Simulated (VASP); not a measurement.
```
EuO
1.0
    0.00000     2.45502     2.45502
    2.45502     0.00000     2.45502
    2.45502     2.45502     0.00000
Eu O
1 1
Direct
  0.00000   0.00000   0.00000
  0.50000   0.50000   0.50000
```

Calculation: SCAN meta-GGA, VASP's PBE PAW potentials (set 64) (plane waves; VASP). Numerical set-up: 520 eV cut-off, 10×10×10 Γ-centred mesh, tetrahedra with Blöchl corrections, potentials Eu_2 O.

The 4f electrons are frozen in the core of the lanthanide potential, so 4f levels, which can set the real gap, and their magnetism are missing.

Q: Give the energies of bands 5 to 10 at the high-symmetry points, in eV from the valence-band maximum.

A: 
| band | Γ | X | U | L | W |
|---|---|---|---|---|---|
| 5 | -0.11 | -0.04 | -1.15 | -2.73 | -1.61 |
| 6 | -0.11 | 0.00 | -0.80 | -1.74 | -0.24 |
| 7 | -0.11 | 0.00 | -0.20 | -1.74 | -0.24 |
| 8 | 5.29 | 3.02 | 4.96 | 7.33 | 6.52 |
| 9 | 6.51 | 9.24 | 9.04 | 9.96 | 6.52 |
| 10 | 6.51 | 11.62 | 10.38 | 9.96 | 10.13 |

The gap is direct, 3.02 eV, from the valence maximum at X to the conduction minimum at X.

The compound is EuO in the rock salt structure. It was relaxed first, which changed the volume by -13 %.
